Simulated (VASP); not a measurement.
Input:

```
CELL_PARAMETERS angstrom
      1.65788    -2.78789     0.00000
      1.65788     2.78789     0.00000
      0.00000     0.00000     5.39875
ATOMIC_POSITIONS crystal
  Ga 0.66716 0.33284 0.50084
  Ga 0.33284 0.66716 0.00084
  N  0.66926 0.33074 0.87616
  N  0.33074 0.66926 0.37616
```

The numbers are results of PBE GGA, VASP's PBE PAW potentials (set 64) (plane waves; VASP 6.6.1), not measurements. Numerical set-up: 600 eV cut-off, 10×10×6 Γ-centred mesh, Gaussian smearing of 0.050 eV, potentials Ga_d N.

Q: Predict the energy per atom (σ→0), pressure.

A: 
```
Property                        Value
---------------------  --------------
energy per atom (σ→0)  -6.058 eV/atom
pressure                    -8.91 GPa
```

Only differences to runs with the same potentials and settings are physical.

The compound is GaN in the wurtzite structure. This cell was strained or had an atom moved on purpose. Symmetry was kept, so distortions that lower it aren't found.
